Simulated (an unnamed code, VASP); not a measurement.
## KAl2As2: VASP beside the unnamed code

```xyz
5
Lattice="3.8144 0.0000 0.0000 -1.9072 3.3034 0.0000 0.0000 0.0000 8.5884" Properties=species:S:1:pos:R:3 pbc="T T T"
K     0.0000    2.2023    4.2942
Al    0.0000    2.2023    7.3167
Al    0.0000    2.2023    1.2717
As    0.0000    0.0000    6.2025
As    0.0000    0.0000    2.3860
```

Alike in both runs: task relaxation of cell and atoms; functional PBE; k mesh 6 × 6 × 2; occupations gaussian, width 0.1 eV; no spin polarisation.

```csv
,VASP,unnamed code
version,VASP 6.6.1,unnamed code
potentials or method,"VASP PAW PBE potentials, release 64 (K_sv, Al, As)","scalar-relativistic, plane waves, PAW"
plane-wave cutoff (eV),600,420
valence electrons in the cell,25,45
```

```csv
,VASP,unnamed code,unnamed code less VASP
"gap on the k mesh at the Fermi level, each at its own relaxed structure (eV)",none,none,-
relaxed volume (Å³/atom),27.26,27.23,-0.028
relaxed cell length with the largest relative difference (Å),9.680,9.674,-0.0068
energy change over the relaxation (meV/atom),-312,-306,+5.6
```

A gap of «none» marks a metal or a gap that the smearing closes. The two sets of potentials don't hold the same shells in valence.

Caveats: the k mesh is coarse (spacing up to 0.37 Å⁻¹), so the values aren't converged; the volume moved by over 15 % (VASP).

How long it took:

|  | VASP | unnamed code |
| --- | --- | --- |
| wall time | not given | 41 s |
| run on | 1 core | 1 thread |
| processor | Intel Xeon Platinum 8375C (Ice Lake) | Arm Neoverse V1 |
| launch command | `mpirun -np 1 vasp_std > vasp.out` | `dft run input.yaml --threads 1 --pin off --max-ram 2048MiB --backend cpu --events-out ev --progress --plain --runs-dir out` |

Each time is that of a single run on a shared host, so it is rough. The unnamed code's time covers its whole relaxation, of 8 steps. The unnamed code was a development build. These times show the scale of the cost.
